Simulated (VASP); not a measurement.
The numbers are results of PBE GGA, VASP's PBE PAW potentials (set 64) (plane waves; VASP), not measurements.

VASP ran on this input.

**KPOINTS**
```
Automatic mesh
0
Gamma
7 7 4
0 0 0
```

### INCAR
```
# general
SYSTEM=BeO
PREC  =Accurate
ENCUT =400
LREAL =.False.   # projection in real space or not
LASPH =.True.
ISYM  =0

# electronic loop
EDIFF =1E-6   # SCF stop (eV)
NELM  =100   # most electronic steps
ALGO  =Normal   # blocked Davidson

# smearing
ISMEAR=0   # Gaussian
SIGMA =0.01   # width (eV)

# functional
GGA   =PE

# ions
ISIF  =2

# output
LWAVE =.False.
LCHARG=.False.
```

### POSCAR
```
BeO
1
    2.6619490000     0.0000000000     0.0000000000
   -1.3309740000     2.3053150000     0.0000000000
    0.0000000000     0.0000000000     4.3235080000
Be O
2 2
Direct
  0.3333330000   0.6666670000   0.0001600000
  0.6666670000   0.3333330000   0.5001600000
  0.3333330000   0.6666670000   0.3773400000
  0.6666670000   0.3333330000   0.8773400000
```

POTCAR, in this order: Be O (PBE.64 set). Program: vasp_std.

What will the output report for the number of irreducible k-points (NKPTS), largest plane-wave count, FFT grid (NGX, NGY, NGZ)?

```json
{
  "number of irreducible k-points (NKPTS)": "99",
  "largest_plane_wave_count": "494",
  "FFT grid (NGX, NGY, NGZ)": "18 × 18 × 28"
}
```

The structure comes from a computed database's BeO entry; how it stands against other phases isn't given here. The cell was not relaxed at this level. The run is one of a series of settings (ISYM = 0 against the base run), some of them coarse on purpose.
